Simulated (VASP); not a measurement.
# MgCl₂: relaxation of the atoms

MgCl₂, molecule in box, 3 atoms in the cell. LDA; PAW potentials Cl, Mg (LDA set).

What the run is for: geometry.

## Input

INCAR:
```
SYSTEM = MgCl2
GGA = CA
ISMEAR = 0
SIGMA = 0.03
LWAVE = .False.
LCHARG = .False.
ISIF = 0
NSW = 120
PREC = Accurate
LASPH = .True.
LREAL = .False.
ALGO = Normal
EDIFF = 1E-6
NELM = 120
GGA_COMPAT = .False.
IBRION = 2
EDIFFG = -0.005
NELMIN = 4
ENCUT = 260
EFERMI = MIDGAP
NELMDL = -8
```

KPOINTS:
```
k-points
0
Gamma
  1 1 1
```

POSCAR:
```
MgCl2
1.0
   10.0000000000      0.0000000000      0.0000000000
    0.0000000000     14.0000000000      0.0000000000
    0.0000000000      0.0000000000     10.0000000000
Cl Mg
2 1
Direct
    0.5533310000      0.6454900000      0.5493600000
    0.4543090000      0.3501630000      0.4596000000
    0.4981780000      0.5019920000      0.5023150000
```

Commands:
```
cat potpaw_LDA.64/Cl/POTCAR potpaw_LDA.64/Mg/POTCAR > POTCAR
mpirun -np 1 vasp_gam > vasp.out
```

## Result

- Ionic steps: 115
- SCF steps in all: 871

Ionic steps, some left out:

| Energy (eV) | Largest force (eV/A) | SCF steps |
|---|---|---|
| -9.20696 | 0.9086 | 28 |
| -9.22681 | 0.1896 | 17 |
| -9.22914 | 0.0487 | 13 |
| -9.22931 | 0.0491 | 6 |
| -9.22943 | 0.0819 | 9 |
| -9.22997 | 0.0631 | 14 |
| -9.23011 | 0.0842 | 16 |
| -9.23061 | 0.0307 | 5 |
| -9.23062 | 0.0370 | 5 |
| -9.23067 | 0.0082 | 5 |
| -9.23816 | 0.0149 | 5 |
| -9.23818 | 0.0117 | 4 |
| -9.23818 | 0.0113 | 4 |
| -9.23819 | 0.0190 | 5 |
| -9.23820 | 0.0172 | 4 |
| -9.23821 | 0.0166 | 5 |
| -9.23824 | 0.0094 | 4 |
| -9.23824 | 0.0096 | 4 |
| -9.23824 | 0.0158 | 4 |
| -9.23824 | 0.0049 | 4 |

VASP 6.6.1 took 465 s on 1 core (Intel Xeon 6975P-C (Granite Rapids)), a shared host.
